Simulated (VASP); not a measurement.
Computed with PBEsol GGA, VASP's PBE PAW potentials (set 64) (plane waves; VASP 6.6.1).

VASP input:

File KPOINTS:
```
kpoints
0
Gamma
 10 10 5
0 0 0
```

**POSCAR**
```
TiS2
1
    1.6670928445    -2.8874898561    -0.0000000000
    1.6670928445     2.8874898561     0.0000000000
    0.0000000000    -0.0000000000     5.7151809250
Ti S
1 2
Direct
  0.0000000000   0.0000000000   0.0000000000
  0.3333330000   0.6666670000   0.2512254350
  0.6666670000   0.3333330000   0.7487745650
```

INCAR:
```
! general
SYSTEM =TiS2
PREC   =Accurate
ENCUT  =400
LREAL  =F   ! projection in real space or not
LASPH  =T   ! aspherical one-centre terms

! electronic loop
EDIFF  =1E-6   ! SCF stop (eV)
NELM   =100
ALGO   =Normal
LMAXMIX=4

! smearing
ISMEAR =1   ! Methfessel-Paxton
SIGMA  =0.1   ! width (eV)

! functional
GGA    =PS   ! PBEsol

! ions
IBRION =2   ! conjugate gradients
NSW    =60   ! most ionic steps
ISIF   =3   ! ions, shape and volume
EDIFFG =-0.02   ! ionic stop

! output
LWAVE  =F
LCHARG =F
```

POTCAR, in this order: Ti_sv S (PBE.64 set). Program: vasp_std.

What VASP printed:

OUTCAR:
```
 ion  position               nearest neighbor table
   1  0.000  0.000  0.000-   2 2.40   3 2.40   3 2.40   2 2.40   3 2.40   2 2.40
   2  0.333  0.667  0.251-   1 2.40   1 2.40   1 2.40
   3  0.667  0.333  0.749-   1 2.40   1 2.40   1 2.40
  LATTYP: Found a hexagonal cell.
 ALAT       =     3.3341859908
 C/A-ratio  =     1.7141158114
 Subroutine PRICEL returns:
 Original cell was already a primitive cell.
 Subroutine GETGRP returns: Found 12 space group operations
The static configuration has the point symmetry D_3d.
The dynamic configuration has the point symmetry D_3d.
 Subroutine INISYM returns: Found 12 space group operations
 Subroutine IBZKPT returns following result:
 Found     58 irreducible k-points:

 Following reciprocal coordinates:
            Coordinates               Weight
  0.000000  0.000000  0.000000      1.000000
  0.100000 -0.000000  0.000000      6.000000
  0.200000 -0.000000  0.000000      6.000000
  0.300000 -0.000000  0.000000      6.000000
  0.400000  0.000000  0.000000      6.000000
  0.500000 -0.000000  0.000000      3.000000
  0.100000  0.100000  0.000000      6.000000
  0.200000  0.100000  0.000000     12.000000
  0.300000  0.100000  0.000000     12.000000
  0.400000  0.100000  0.000000     12.000000
  0.200000  0.200000  0.000000      6.000000
  0.300000  0.200000  0.000000     12.000000
  0.400000  0.200000  0.000000      6.000000
  0.300000  0.300000  0.000000      6.000000
  0.000000  0.000000  0.200000      2.000000
  0.100000 -0.000000  0.200000      6.000000
 -0.000000  0.100000  0.200000      6.000000
  0.200000 -0.000000  0.200000      6.000000
 -0.000000  0.200000  0.200000      6.000000
  0.300000 -0.000000  0.200000      6.000000
 -0.000000  0.300000  0.200000      6.000000
  0.400000  0.000000  0.200000      6.000000
  0.000000  0.400000  0.200000      6.000000
  0.500000 -0.000000  0.200000      6.000000
  0.100000  0.100000  0.200000     12.000000
  0.200000  0.100000  0.200000     12.000000
 -0.100000  0.300000  0.200000     12.000000
  0.300000  0.100000  0.200000     12.000000
 -0.100000  0.400000  0.200000     12.000000
  0.400000  0.100000  0.200000     12.000000
 -0.100000  0.500000  0.200000     12.000000
  0.200000  0.200000  0.200000     12.000000
  0.300000  0.200000  0.200000     12.000000
 -0.200000  0.500000  0.200000     12.000000
  0.400000  0.200000  0.200000     12.000000
  0.300000  0.300000  0.200000     12.000000
  0.000000  0.000000  0.400000      2.000000
  0.100000 -0.000000  0.400000      6.000000
 -0.000000  0.100000  0.400000      6.000000
  0.200000 -0.000000  0.400000      6.000000
   k-points           NKPTS =     58   k-points in BZ     NKDIM =     58   number of bands    NBANDS=     16
   number of dos      NEDOS =    301   number of ions     NIONS =      3
   total plane-waves  NPLWV =  23040
   dimension x,y,z NGX =    24 NGY =   24 NGZ =   40
   dimension x,y,z NGXF=    48 NGYF=   48 NGZF=   80
   ions per type =               1   2
   PREC   = accura    normal or accurate (medium, high low for compatibility)
   ISTART =      0    job   : 0-new  1-cont  2-samecut
   ICHARG =      2    charge: 1-file 2-atom 10-const
   ISPIN  =      1    spin polarized calculation?
   LNONCOLLINEAR =      F non collinear calculations
   LSORBIT =      F    spin-orbit coupling
   INIWAV =      1    electr: 0-lowe 1-rand  2-diag
   ENCUT  =  400.0 eV  29.40 Ry    5.42 a.u.   5.44  5.44  9.32*2*pi/ulx,y,z
   NELM   =    100;   NELMIN=  2; NELMDL= -5     # of ELM steps
   EDIFF  = 0.1E-05   stopping-criterion for ELM
   LREAL  =      F    real-space projection
...
```

File OSZICAR:
```
...
DAV:   5    -0.211335871964E+02    0.25579E-05   -0.37273E-05  2480   0.428E-02    0.130E-02
DAV:   6    -0.211335865270E+02    0.66939E-06   -0.53529E-06  2248   0.175E-02
   3 F= -.21133587E+02 E0= -.21133742E+02  d E =-.693962E-03
       N       E                     dE             d eps       ncg     rms          rms(c)
DAV:   1    -0.211350433038E+02   -0.14561E-02   -0.36902E-02  2176   0.235E+00    0.320E-01
DAV:   2    -0.211347941884E+02    0.24912E-03   -0.23878E-02  2368   0.138E+00    0.237E-01
DAV:   3    -0.211337685540E+02    0.10256E-02   -0.89119E-03  2416   0.675E-01    0.712E-02
DAV:   4    -0.211336864926E+02    0.82061E-04   -0.73632E-04  2496   0.240E-01    0.337E-02
DAV:   5    -0.211337000340E+02   -0.13541E-04   -0.48197E-05  2288   0.591E-02    0.147E-02
DAV:   6    -0.211337052748E+02   -0.52408E-05   -0.96519E-06  2928   0.169E-02    0.909E-03
DAV:   7    -0.211337090874E+02   -0.38126E-05   -0.45481E-06  2224   0.145E-02    0.238E-03
DAV:   8    -0.211337089317E+02    0.15567E-06   -0.12525E-06  1344   0.791E-03
   4 F= -.21133709E+02 E0= -.21133858E+02  d E =-.122405E-03
       N       E                     dE             d eps       ncg     rms          rms(c)
DAV:   1    -0.211348736130E+02   -0.11645E-02   -0.31826E-02  2160   0.219E+00    0.295E-01
DAV:   2    -0.211346662084E+02    0.20740E-03   -0.20462E-02  2352   0.129E+00    0.219E-01
DAV:   3    -0.211337878816E+02    0.87833E-03   -0.75634E-03  2424   0.623E-01    0.650E-02
DAV:   4    -0.211337197219E+02    0.68160E-04   -0.62574E-04  2480   0.221E-01    0.313E-02
DAV:   5    -0.211337316061E+02   -0.11884E-04   -0.41217E-05  2312   0.546E-02    0.139E-02
DAV:   6    -0.211337363803E+02   -0.47742E-05   -0.85856E-06  2920   0.160E-02    0.845E-03
DAV:   7    -0.211337397579E+02   -0.33775E-05   -0.39467E-06  2088   0.135E-02    0.218E-03
DAV:   8    -0.211337396071E+02    0.15075E-06   -0.10423E-06  1216   0.747E-03
   5 F= -.21133740E+02 E0= -.21133882E+02  d E =-.153080E-03
       N       E                     dE             d eps       ncg     rms          rms(c)
DAV:   1    -0.211338309747E+02   -0.91217E-04   -0.23557E-03  2048   0.494E-01    0.613E-02
DAV:   2    -0.211338279060E+02    0.30687E-05   -0.99281E-04  2352   0.273E-01    0.505E-02
DAV:   3    -0.211337869319E+02    0.40974E-04   -0.33924E-04  2456   0.135E-01    0.141E-02
DAV:   4    -0.211337832575E+02    0.36744E-05   -0.26270E-05  2528   0.440E-02    0.778E-03
DAV:   5    -0.211337838843E+02   -0.62687E-06   -0.14162E-06  1576   0.108E-02
   6 F= -.21133784E+02 E0= -.21133924E+02  d E =-.442772E-04
       N       E                     dE             d eps       ncg     rms          rms(c)
DAV:   1    -0.211343260579E+02   -0.54280E-03   -0.21097E-02  2016   0.148E+00    0.183E-01
DAV:   2    -0.211342993443E+02    0.26714E-04   -0.88586E-03  2344   0.814E-01    0.151E-01
DAV:   3    -0.211339359962E+02    0.36335E-03   -0.30473E-03  2448   0.403E-01    0.428E-02
DAV:   4    -0.211339045779E+02    0.31418E-04   -0.23969E-04  2504   0.133E-01    0.238E-02
DAV:   5    -0.211339083220E+02   -0.37441E-05   -0.14496E-05  2352   0.333E-02    0.985E-03
DAV:   6    -0.211339103089E+02   -0.19869E-05   -0.58305E-06  2536   0.127E-02    0.625E-03
DAV:   7    -0.211339113017E+02   -0.99280E-06   -0.92409E-07  1104   0.946E-03
   7 F= -.21133911E+02 E0= -.21134044E+02  d E =-.171695E-03
       N       E                     dE             d eps       ncg     rms          rms(c)
DAV:   1    -0.211358105502E+02   -0.19002E-02   -0.84705E-02  2024   0.296E+00    0.367E-01
DAV:   2    -0.211356979481E+02    0.11260E-03   -0.35437E-02  2320   0.163E+00    0.304E-01
DAV:   3    -0.211342400342E+02    0.14579E-02   -0.12443E-02  2448   0.812E-01    0.874E-02
DAV:   4    -0.211341095596E+02    0.13047E-03   -0.99819E-04  2488   0.274E-01    0.476E-02
DAV:   5    -0.211341222387E+02   -0.12679E-04   -0.62054E-05  2328   0.690E-02    0.193E-02
DAV:   6    -0.211341284893E+02   -0.62506E-05   -0.21991E-05  2952   0.247E-02    0.129E-02
DAV:   7    -0.211341313396E+02   -0.28503E-05   -0.41017E-06  1992   0.193E-02    0.396E-03
DAV:   8    -0.211341311978E+02    0.14180E-06   -0.64672E-07   976   0.565E-03
   8 F= -.21134131E+02 E0= -.21134248E+02  d E =-.391591E-03
       N       E                     dE             d eps       ncg     rms          rms(c)
DAV:   1    -0.211411391367E+02   -0.70078E-02   -0.33960E-01  2016   0.593E+00    0.731E-01
DAV:   2    -0.211407185168E+02    0.42062E-03   -0.14038E-01  2320   0.324E+00    0.613E-01
DAV:   3    -0.211348998837E+02    0.58186E-02   -0.50935E-02  2440   0.164E+00    0.179E-01
DAV:   4    -0.211343578712E+02    0.54201E-03   -0.42613E-03  2536   0.567E-01    0.958E-02
DAV:   5    -0.211344036152E+02   -0.45744E-04   -0.26301E-04  2304   0.143E-01    0.390E-02
DAV:   6    -0.211344270313E+02   -0.23416E-04   -0.85319E-05  2944   0.494E-02    0.267E-02
DAV:   7    -0.211344358055E+02   -0.87742E-05   -0.17398E-05  2136   0.398E-02    0.738E-03
DAV:   8    -0.211344356722E+02    0.13328E-06   -0.30220E-06  2048   0.111E-02
   9 F= -.21134436E+02 E0= -.21134524E+02  d E =-.696065E-03
       N       E                     dE             d eps       ncg     rms          rms(c)
DAV:   1    -0.211616485459E+02   -0.27213E-01   -0.13676E+00  2056   0.119E+01    0.146E+00
DAV:   2    -0.211590316818E+02    0.26169E-02   -0.55118E-01  2336   0.639E+00    0.120E+00
DAV:   3    -0.211362915463E+02    0.22740E-01   -0.20468E-01  2432   0.326E+00    0.354E-01
DAV:   4    -0.211341896360E+02    0.21019E-02   -0.17629E-02  2568   0.115E+00    0.192E-01
DAV:   5    -0.211343551532E+02   -0.16552E-03   -0.10794E-03  2304   0.303E-01    0.793E-02
DAV:   6    -0.211344450045E+02   -0.89851E-04   -0.28614E-04  2952   0.946E-02    0.517E-02
DAV:   7    -0.211344769328E+02   -0.31928E-04   -0.64242E-05  2232   0.735E-02    0.118E-02
DAV:   8    -0.211344771461E+02   -0.21332E-06   -0.13373E-05  2704   0.221E-02    0.811E-03
DAV:   9    -0.211344772043E+02   -0.58147E-07   -0.57146E-07  1056   0.592E-03
  10 F= -.21134477E+02 E0= -.21134570E+02  d E =-.737597E-03
       N       E                     dE             d eps       ncg     rms          rms(c)
DAV:   1    -0.211401134016E+02   -0.56363E-02   -0.27919E-01  1992   0.541E+00    0.683E-01
DAV:   2    -0.211403155198E+02   -0.20212E-03   -0.12679E-01  2336   0.308E+00    0.571E-01
DAV:   3    -0.211349019491E+02    0.54136E-02   -0.42397E-02  2448   0.151E+00    0.157E-01
DAV:   4    -0.211345007520E+02    0.40120E-03   -0.28599E-03  2480   0.457E-01    0.832E-02
DAV:   5    -0.211345348969E+02   -0.34145E-04   -0.17548E-04  2360   0.108E-01    0.354E-02
DAV:   6    -0.211345482127E+02   -0.13316E-04   -0.79992E-05  2936   0.470E-02    0.214E-02
DAV:   7    -0.211345514905E+02   -0.32778E-05   -0.12149E-05  2024   0.308E-02    0.776E-03
DAV:   8    -0.211345514382E+02    0.52233E-07   -0.34496E-06  1984   0.105E-02
  11 F= -.21134551E+02 E0= -.21134628E+02  d E =-.811831E-03
       N       E                     dE             d eps       ncg     rms          rms(c)
DAV:   1    -0.211359437695E+02   -0.13923E-02   -0.32370E-02  2256   0.232E+00    0.338E-01
DAV:   2    -0.211355879695E+02    0.35580E-03   -0.21689E-02  2288   0.136E+00    0.215E-01
DAV:   3    -0.211346239113E+02    0.96406E-03   -0.84311E-03  2432   0.651E-01    0.733E-02
DAV:   4    -0.211345473654E+02    0.76546E-04   -0.66535E-04  1952   0.240E-01    0.241E-02
DAV:   5    -0.211345579301E+02   -0.10565E-04   -0.55069E-05  2464   0.489E-02    0.188E-02
DAV:   6    -0.211345649377E+02   -0.70076E-05   -0.14590E-05  2984   0.220E-02    0.104E-02
DAV:   7    -0.211345669672E+02   -0.20295E-05   -0.47090E-06  2176   0.123E-02    0.420E-03
DAV:   8    -0.211345671104E+02   -0.14322E-06   -0.24720E-06  1544   0.830E-03
  12 F= -.21134567E+02 E0= -.21134643E+02  d E =-.156722E-04
```

**OUTCAR**
```
------------------------ aborting loop because EDIFF is reached ----------------------------------------
  FORCE on cell =-STRESS in cart. coord.  units (eV):
  Direction    XX          YY          ZZ          XY          YZ          ZX
  --------------------------------------------------------------------------------------
  Total       -0.0351597     -0.0351597     -0.0370969      0.0000000      0.0000000      0.0000000
  in kB       -1.0369957     -1.0369960     -1.0941312      0.0000000      0.0000000      0.0000000
  external PRESSURE =      -1.0560409 kB  Pullay stress =       0.0000000 kB
  volume of cell :       54.32
      direct lattice vectors                 reciprocal lattice vectors
     1.672309061 -2.896524611 -0.000000000     0.298987796 -0.172620663  0.000000000
     1.672309061  2.896524611  0.000000000     0.298987796  0.172620663 -0.000000000
     0.000000000  0.000000000  5.607314927    -0.000000000 -0.000000000  0.178338476
  FREE ENERGIE OF THE ION-ELECTRON SYSTEM (eV)
  ---------------------------------------------------
  free  energy   TOTEN  =       -21.1345671104 eV

  energy  without entropy=      -21.1347959224  energy(sigma->0) =      -21.13464338

 reached required accuracy - stopping structural energy minimisation
```
(Selected blocks of OUTCAR.)

### CONTCAR
```
TiS2
   1.00000000000000
     1.6723090609967264   -2.8965246113456056   -0.0000000000000000
     1.6723090609967264    2.8965246113456056    0.0000000000000000
     0.0000000000000000    0.0000000000000000    5.6073149265810809
  Ti              S
     1     2
Direct
     0.0000000000000000    0.0000000000000000    0.0000000000000000
     0.3333330000000032    0.6666669999999968    0.2550310691075786
     0.6666669999999968    0.3333330000000032    0.7449689308924213
```

Without a dispersion term in the relaxation, distances and binding between the weakly bound layers, chains or molecules are unreliable, and so is what depends on them.

The compound is TiS2 in the 1T layered structure. This run relaxes it. Symmetry was kept, so distortions that lower it aren't found. The start is the result of an earlier pass.
